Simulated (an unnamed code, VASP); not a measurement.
**Ga2PtS4: VASP beside the unnamed code**

Aim: how closely do two programs agree when they are given the same cell, functional and k mesh? Of the first pair: The structure shown is the start of the unnamed-code relaxation below; VASP solves that cell, so the two are compared at the walk's first step.

Method: plane waves, with VASP 6.6.1 beside it; PBE with D3(BJ), in the unnamed code.

## 1. The starting structure

The cell holds 7 atoms: 1 Pt, 4 S and 2 Ga. Cell: a = 3.600 Å, b = 3.600 Å, c = 47.400 Å, α = 90.0°, β = 90.0°, γ = 120.0°. Vacuum lies along c.

As a file:

```cif
data_structure
_symmetry_space_group_name_H-M 'P 1'
_symmetry_Int_Tables_number 1
_cell_length_a 3.6000
_cell_length_b 3.6000
_cell_length_c 47.4000
_cell_angle_alpha 90.000
_cell_angle_beta 90.000
_cell_angle_gamma 120.000
_cell_volume 532.00
loop_
_atom_site_label
_atom_site_type_symbol
_atom_site_fract_x
_atom_site_fract_y
_atom_site_fract_z
_atom_site_occupancy
Pt1 Pt 0.00000 0.00000 0.41951 1
S2 S 0.33333 0.66667 0.44568 1
S3 S 0.66667 0.33333 0.39335 1
S4 S 0.00000 0.00000 0.60665 1
S5 S 0.00000 0.00000 0.50897 1
Ga6 Ga 0.66667 0.33333 0.58386 1
Ga7 Ga 0.66667 0.33333 0.53175 1
```

## 2. The unnamed code: relaxation, PBE with D3(BJ)

The unnamed code runs on its PAW soft_1 files.

The two programs are compared at the cell with which this relaxation starts, whose forces are those of its first step.

Input file input.yaml:

```yaml
crystal:
  lattice:
    - [3.6, 0.0, 0.0]
    - [-1.8, 3.1176914536, 0.0]
    - [0.0, 0.0, 47.4]
  atoms:
    - { symbol: Pt, position: [0.0, 0.0, 0.4195147679] }
    - { symbol: S, position: [0.3333333333, 0.6666666667, 0.4456751055] }
    - { symbol: S, position: [0.6666666667, 0.3333333333, 0.3933544304] }
    - { symbol: Ga, position: [0.6666666667, 0.3333333333, 0.5838607594] }
    - { symbol: Ga, position: [0.6666666667, 0.3333333333, 0.5317510548] }
    - { symbol: S, position: [0.0, 0.0, 0.6066455696] }
    - { symbol: S, position: [0.0, 0.0, 0.5089662447] }
  periodic: [true, true, false]
kpoints:
  mp_grid: { grid: [6, 6, 1] }
hamiltonian:
  xc: pbe
  dispersion: d3bj
  pseudopotentials: { kind: paw, paw: { folder: soft_1 } }
scf:
  occupations: { method: fermi_dirac, width: 0.02 }
relax:
  f_tol: 0.01
  max_steps: 100
  cell: {}
output:
  write_density: true
  write_potential: true
  elf: true
  volumetric_format: npy
```

On the command line:

```
> dft run input.yaml --threads 4 --pin off --max-ram 17510MiB --backend cpu --events-out ev --progress --plain --runs-dir out
```

Numbers of over 12 decimals in the logs are rounded to 6 here.

Output:

```text
Engine: dft, aarch64-unknown-linux-gnu
Pseudopotentials: kind: paw
Pseudopotential: Pt, paw, valence charge 18, recommended cutoff 420 eV (normal), soft_1/Pt.paw
Pseudopotential: S, paw, valence charge 6, recommended cutoff 420 eV (normal), soft_1/S.paw
Pseudopotential: Ga, paw, valence charge 13, recommended cutoff 420 eV (normal), soft_1/Ga.paw
Functional definition: PBE
  parameter kappa = 0.804
  parameter beta = 0.066725
  exchange = pbe_x(kappa = kappa, mu = beta*pi^2/3)
  correlation = pbe_c(beta = beta)
Crystal: 7 atoms, lattice volume = 532.003 Å³
Basis set: ecut = 420 eV, 10263 PW (Γ), exchange–correlation on 50×50×640 points (8 copies of the dense FFT grid, shifted against one another)
Bands: 41, of which v1, the nominal top of the filled ones, is band 34 counted from 1 (33 counted from 0)
Symmetry: 6 space group operations
Space group: P3m1 (ITA 156), of the structure as read, at distance tolerance 8.1e-5 Å
k-points: 7 of 36 (time reversal used)
Non-local potential: Pt, projectors of the file, l = 0: 3, l = 1: 2, l = 2: 2, l = 3: 1
Non-local potential: S, projectors of the file, l = 0: 2, l = 1: 2, l = 2: 1
Non-local potential: Ga, projectors of the file, l = 0: 2, l = 1: 2, l = 2: 3, l = 3: 1
PAW form: soft (Blöchl's): semilocal exchange-correlation on the pseudo side does not see the compensation charge
PAW one-centre angular grid: Pt, 590 points (default); XC on 64 Gauss nodes
PAW one-centre angular grid: S, 110 points (default); XC on 64 Gauss nodes
PAW one-centre angular grid: Ga, 590 points (default); XC on 64 Gauss nodes
Initial wavefunctions: pseudopotential atomic-orbital guess
Functional: x = pbe(κ = 0.804, μ = 0.219515), c = pbe(β = 0.066725)
SCF iter   1: F=—  HF=-23706.376533 eV  |F-HF|=—  |Δ(HF+E_count)|=         —  Δρ=3.78e-2  dr2=9.38e0  ethr=3.10e-3  ⟨swp⟩=19.1  Hψ=2163  notcnv=0
preconditioner: auto → Resta (q_TF=auto, 1.936 Å⁻¹)  ε∞=2.1  [insulator: Δε(μ)=1.264 eV  Ē_g=11.655 eV  σ=0.020 eV  W_gap=1.00  n_scr=28 (ndim 8)  ℏωp=12.5 eV  f_vac=0.709  D(μ)=0.00/eV (n_scr^D=0)  ε∞_Penn≈2.1  vacuum switching on, ρ_ref=9.9e-3 e/Å³]
SCF iter   2: F=—  HF=-23705.551245 eV  |F-HF|=—  |Δ(HF+E_count)|=   8.25e-1  Δρ=2.37e-2  dr2=5.17e0  ethr=3.10e-3  ⟨swp⟩=4.7  Hψ=844  notcnv=0  defer=21
SCF iter   3: F=—  HF=-23704.612318 eV  |F-HF|=—  |Δ(HF+E_count)|=   9.39e-1  Δρ=1.01e-2  dr2=2.86e-1  ethr=3.10e-3  ⟨swp⟩=4.0  Hψ=631  notcnv=0  defer=18
SCF iter   4: F=—  HF=-23704.680285 eV  |F-HF|=—  |Δ(HF+E_count)|=   6.80e-2  Δρ=4.53e-3  dr2=9.37e-1  ethr=4.21e-4  ⟨swp⟩=5.1  Hψ=782  notcnv=0  defer=21  recentre
SCF iter   5: F=—  HF=-23704.603385 eV  |F-HF|=—  |Δ(HF+E_count)|=   7.69e-2  Δρ=1.71e-3  dr2=6.61e-2  ethr=4.21e-4  ⟨swp⟩=3.7  Hψ=496  notcnv=0  defer=21
SCF iter   6: F=—  HF=-23704.599771 eV  |F-HF|=—  |Δ(HF+E_count)|=   3.61e-3  Δρ=6.54e-4  dr2=3.18e-3  ethr=9.72e-5  ⟨swp⟩=4.0  Hψ=529  notcnv=0  defer=21
SCF iter   7: F=—  HF=-23704.599986 eV  |F-HF|=—  |Δ(HF+E_count)|=   2.15e-4  Δρ=2.79e-4  dr2=8.41e-4  ethr=4.67e-6  ⟨swp⟩=3.3  Hψ=656  notcnv=0  defer=21
SCF iter   8: F=—  HF=-23704.599988 eV  |F-HF|=—  |Δ(HF+E_count)|=   2.07e-6  Δρ=1.57e-4  dr2=1.67e-4  ethr=1.24e-6  ⟨swp⟩=2.7  Hψ=503  notcnv=0  defer=21
SCF iter   9: F=—  HF=-23704.600045 eV  |F-HF|=—  |Δ(HF+E_count)|=   5.75e-5  Δρ=6.82e-5  dr2=2.65e-5  ethr=2.46e-7  ⟨swp⟩=3.1  Hψ=523  notcnv=0  defer=21
SCF iter  10: F=—  HF=-23704.600165 eV  |F-HF|=—  |Δ(HF+E_count)|=   1.20e-4  Δρ=2.22e-5  dr2=1.82e-6  ethr=3.90e-8  ⟨swp⟩=3.0  Hψ=553  notcnv=0  defer=21
SCF iter  11: F=—  HF=-23704.600166 eV  |F-HF|=—  |Δ(HF+E_count)|=   1.28e-6  Δρ=5.33e-6  dr2=3.74e-7  ethr=2.68e-9  ⟨swp⟩=3.0  Hψ=691  notcnv=0  defer=21
SCF iter  12: F=—  HF=-23704.600167 eV  |F-HF|=—  |Δ(HF+E_count)|=   1.62e-7  Δρ=4.12e-6  dr2=1.10e-7  ethr=1.47e-10  ⟨swp⟩=15.6  Hψ=3083  notcnv=0
SCF iter  13: F=-23704.600167 eV  HF=-23704.600167 eV  |F-HF|=8.39e-9  |Δ(HF+E_count)|=   6.59e-9  Δρ=1.33e-6  dr2=1.76e-8  ethr=1.47e-10  ⟨swp⟩=13.6  Hψ=2586  notcnv=0
SCF 1 converged in 13 iterations: F = -23704.600167 eV  dr2 = 1.76e-8
  greatest PAW one-centre occupation: 1.000 electrons in one spin orbital (limit 2), on the Pt atom at site 0 (counted from 0), in its partial waves of l = 0
relax step   1: F+E_penalty+E_count = -23704.60016660 eV  Δ(F+E_penalty+E_count) = +0.000e0 eV  max|allowed force component| = 4.042e-1 eV/Å  Δτ_max = 0.0000 Å  P = -2.881 N/m  Ω = 532.003 Å³  fix = [c, alpha, beta]  reactions: c -0.000 N/m  (13 SCF iters, dr2 threshold 1.00e-7 eV, accepted)
[...]
relax step   6: F+E_penalty+E_count = -23704.62914018 eV  Δ(F+E_penalty+E_count) = -3.577e-5 eV  max|allowed force component| = 1.585e-3 eV/Å  Δτ_max = 0.0034 Å  P = -0.002 N/m  Ω = 522.918 Å³  energy of the carried Pulay correction = +5.361e-4 eV  fix = [c, alpha, beta]  reactions: c -0.000 N/m  (7 SCF iters, dr2 threshold 1.18e-8 eV, accepted)
[...]
relax step   7: F+E_penalty+E_count = -23704.62860046 eV  Δ(F+E_penalty+E_count) = +5.397e-4 eV  max|allowed force component| = 1.581e-3 eV/Å  Δτ_max = 0.0000 Å  P = -0.000 N/m  Ω = 522.918 Å³  fix = [c, alpha, beta]  reactions: c -0.000 N/m  stress off target by 4.79e-4 N/m on what of the cell is left free  SCF on the basis re-selected at this cell (its energy is not comparable with the rows above)  (10 SCF iters)
basis re-selected at this cell: Δ(F+E_penalty+E_count) = +5.397e-4 eV, ΔP = +0.001 N/m vs the last step (what re-selecting the basis moved, of the pressure what is left beyond the Pulay correction that the steps carried, after the strain that the cell walked since its last selection, with what the two solves' SCF thresholds leave and, on support functions, any second-order correction that the steps lacked; it is no measure of the basis error at this ecutwfc). The dense FFT grid was sized anew with the basis: this SCF ran on 24×24×320 points, the steps before it on 25×25×320, so part of this shift can come from that change (see relax.cell in the input reference). [rest of the remark cut]
SCF converged after 10 iterations
Free energy (F): -23704.628600 eV
Harris-Foulkes:  -23704.628600 eV  (|F-HF|=2.62e-10)
Internal energy: -23704.628600 eV  (E = F + TS)
E sigma→0 (E₀):  -23704.628600 eV
Fermi energy:    -5.105686 eV
--- Per-component energies (eV) ---
  E_band       = -1417.926945
  E_kinetic    = 1239.673747
  E_local      = -302860.769357  (includes V_loc(G=0)·N_el)
  E_nonlocal   = 155.189154
  E_hartree    = 150965.194757
  E_xc         = -713.340636
  E_vxc        = -712.453604  (∫ρ·V_xc dr)
  E_paw        = -15900.628956  (= ΣΔE_a)
  E_vpaw       = -1169.956856  (= ΣTr[D̂ρ^β])
  E_aug_tail   = 0.000705  (compensation charges beyond the density's cutoff)
  E_ewald      = 143412.021441
  E_disp       = -1.969456  (pairwise vdW)
  E_smearing   = -0.000000  (= −TS)
  E_closure    = 0.000000  (closes the sum)
  Σ components = -23704.628600   (vs F -23704.628600, Δ=0.00e0)
--- Forces (eV/Å), atoms counted from 1 ---
  atom   1  Pt    -0.00000000     0.00000000     0.00064541
  atom   2  S     -0.00000000     0.00000000     0.00035213
  atom   3  S      0.00000000     0.00000000     0.00008286
  atom   4  Ga     0.00000000     0.00000000     0.00019805
  atom   5  Ga     0.00000000     0.00000000    -0.00109888
  atom   6  S      0.00000000     0.00000000    -0.00158141
  atom   7  S      0.00000000     0.00000000     0.00140159
  max |Σ_I F_I| component: 2.44e-7 eV/Å
--- 2D stress c σ (N/m, compression-positive) ---
       -0.000479       0.000000      -0.000000
       -0.000000      -0.000479      -0.000000
       -0.000000      -0.000000      -0.000000
  P = ½ c Tr σ = -0.0005 N/m
--- Band table (eV; the first three rows and the last of 7) ---
  k-point 0: bands = [... 30 lower, -6.9805, -6.6267, -6.6267, -6.0638, -3.4973, -3.1237, -3.1237, -2.5319, ... 3 higher]
  k-point 1: bands = [... 30 lower, -6.7247, -6.5649, -6.4439, -5.9468, -4.2533, -3.4581, -2.6210, -2.3057, ... 3 higher]
  k-point 2: bands = [... 30 lower, -7.5156, -7.2089, -6.8140, -6.6727, -4.1999, -3.4973, -3.4421, -2.9790, ... 3 higher]
  k-point 6: bands = [... 30 lower, -7.8059, -7.6900, -7.0761, -7.0547, -4.2362, -4.2242, -3.5270, -2.3768, ... 3 higher]
  ° read free of the cell's end (the report's vacuum.weakly_bound_levels)
--- Relaxed structure (6 steps of the walk, 6 accepted, 1 SCFs on fresh bases) ---
  F+E_penalty+E_count = -23704.62860046 eV   max|allowed force component| = 1.581e-3 eV/Å   (the final SCF, on the basis selected at the relaxed cell)
  cell:  # Å, volume = 522.9175 Å³
    - [3.569128, -1.1424977240178598e-18, 0]
    - [-1.784564, 3.090955, 0]
    - [0, 0, 47.4]
  atoms:
    - { symbol: Pt, position: [-4.668709380288804e-17, -4.229421046129544e-17, 0.420574] }
    - { symbol: S, position: [0.333333, 0.666667, 0.446307] }
    - { symbol: S, position: [0.666667, 0.333333, 0.394693] }
    - { symbol: Ga, position: [0.666667, 0.333333, 0.582853] }
    - { symbol: Ga, position: [0.666667, 0.333333, 0.531190] }
    - { symbol: S, position: [-4.745713718736256e-17, -4.2294210461295276e-17, 0.606125] }
    - { symbol: S, position: [-4.766178798340593e-17, -4.2294210461295276e-17, 0.508025] }
```

Wall time 29 s (4 threads of Arm Neoverse V2, shared host); peak memory 0.92 GiB.

In the SCF lines HF is the Harris–Foulkes energy and dr2 the Hartree energy of the density residual, in eV; the loop may stop once dr2 is under the threshold and the program's other checks hold. Hψ counts applications of the Hamiltonian.

## 3. VASP: single point, PBE with D3(BJ), start cell, pair 1

The same cell, functional, mesh and smearing now go to VASP, with its own data sets.

Lines of VASP's logs that name or quote its potential files are left out.

Input file INCAR:

```
SYSTEM = Ga2PtS4
PREC = Accurate
ENCUT = 400
EDIFF = 1E-06
NELM = 120
ISMEAR = -1
SIGMA = 0.02
LREAL = .FALSE.
ALGO = Normal
GGA = PE
IVDW = 12
NBANDS = 37
LASPH = .TRUE.
LORBIT = 11
LWAVE = .FALSE.
LCHARG = .FALSE.
ISIF = 2
LDIPOL = .TRUE.
IDIPOL = 3
DIPOL = 0.5 0.5 0.498
LVHAR = .TRUE.
GGA_COMPAT = .FALSE.
EFERMI = MIDGAP
NELMDL = -8
KPAR = 2
```

Input file POSCAR:

```
Ga2PtS4
1.0
    3.6000000000      0.0000000000      0.0000000000
   -1.8000000000      3.1176910000      0.0000000000
    0.0000000000      0.0000000000     47.4000000000
Pt S Ga
1 4 2
Direct
    0.0000000000      0.0000000000      0.4195147679
    0.3333333868      0.6666667736      0.4456751055
    0.6666666132      0.3333332264      0.3933544304
    0.0000000000      0.0000000000      0.6066455696
    0.0000000000      0.0000000000      0.5089662447
    0.6666666132      0.3333332264      0.5838607595
    0.6666666132      0.3333332264      0.5317510549
```

Input file KPOINTS:

```
Automatic mesh
0
Gamma
6 6 1
0 0 0
```

Potentials, in the order of the species: Pt, S and Ga_d (PBE family, release 64).

On the command line:

```
> mpirun -np 2 vasp_std
```

Output:

```text
[banner, memory and clock lines left out]
running    2 mpi-ranks, on    1 nodes
 distrk:  each k-point on    1 cores,    2 groups
 distr:  one band on    1 cores,    1 groups

 POSCAR found type information on POSCAR PtS Ga
 POSCAR found :  3 types and       7 ions
 LDA part: xc-table for (Slater+PW92), standard interpolation
 POSCAR, INCAR and KPOINTS ok, starting setup
 FFT: planning ... GRIDC
 FFT: planning ... GRID_SOFT
 FFT: planning ... GRID
 WAVECAR not read
 entering main loop
       N       E                     dE             d eps       ncg     rms          rms(c)
DAV:   1     0.444991210893E+03    0.44499E+03   -0.21485E+04   590   0.114E+03
DAV:   2     0.301930272998E+02   -0.41480E+03   -0.40379E+03   749   0.274E+02
DAV:   3    -0.311772017089E+02   -0.61370E+02   -0.60286E+02   682   0.110E+02
DAV:   4    -0.338804970338E+02   -0.27033E+01   -0.26818E+01   767   0.264E+01
DAV:   5    -0.339254451080E+02   -0.44948E-01   -0.44802E-01   674   0.327E+00
DAV:   6    -0.339271381656E+02   -0.16931E-02   -0.16926E-02   791   0.676E-01
DAV:   7    -0.339271784919E+02   -0.40326E-04   -0.40318E-04   679   0.922E-02
DAV:   8    -0.339271801519E+02   -0.16600E-05   -0.16601E-05   791   0.173E-02    0.186E+01
DAV:   9    -0.323467076895E+02    0.15805E+01   -0.99823E+00   549   0.252E+01    0.127E+01
DAV:  10    -0.321372160191E+02    0.20949E+00   -0.34439E+00   579   0.119E+01    0.535E+00
DAV:  11    -0.320553215416E+02    0.81894E-01   -0.34749E-01   623   0.493E+00    0.159E+00
DAV:  12    -0.320455693201E+02    0.97522E-02   -0.10874E-01   602   0.310E+00    0.459E-01
DAV:  13    -0.320451296775E+02    0.43964E-03   -0.16315E-02   599   0.196E+00    0.262E-01
DAV:  14    -0.320452571663E+02   -0.12749E-03   -0.31852E-03   746   0.101E+00    0.138E-01
[...]
DAV:  24    -0.320455326800E+02   -0.13123E-04   -0.12637E-06   394   0.986E-03    0.105E-02
DAV:  25    -0.320455692210E+02   -0.36541E-04   -0.23991E-06   485   0.117E-02    0.679E-03
DAV:  26    -0.320455810022E+02   -0.11781E-04   -0.85610E-07   431   0.116E-02    0.886E-03
DAV:  27    -0.320455840123E+02   -0.30101E-05   -0.38090E-07   388   0.159E-02    0.697E-03
DAV:  28    -0.320455874550E+02   -0.34428E-05   -0.36521E-07   373   0.247E-02    0.217E-03
DAV:  29    -0.320455920648E+02   -0.46098E-05   -0.75321E-07   373   0.292E-02    0.330E-03
DAV:  30    -0.320455935324E+02   -0.14675E-05   -0.25436E-07   347   0.102E-02    0.219E-03
DAV:  31    -0.320455944102E+02   -0.87786E-06   -0.84861E-08   319   0.163E-03
   1 F= -.33963150E+02 E0= -.33963150E+02  d E =-.636401E-18
```

Hardware: 2 MPI ranks of Intel Xeon Platinum 8375C at 2.90GHz (Ice Lake), shared host.

(Part 1 of 2 ends here.)

[Lines on the potential files, build, host, timing and source positions are cut from VASP's logs without a mark.]

[Logs are printed without paths, hosts, clocks, repeated set-up lines and the standing remarks that a program may print on its own settings, such as how far it seeks lower states.]

[Hosts, paths, dates, database ids (printed as entryN), source tags and the programs' standing remarks are cut or masked in the printed files.]

[VASP runs that did not converge can be left out without a line of their own.]
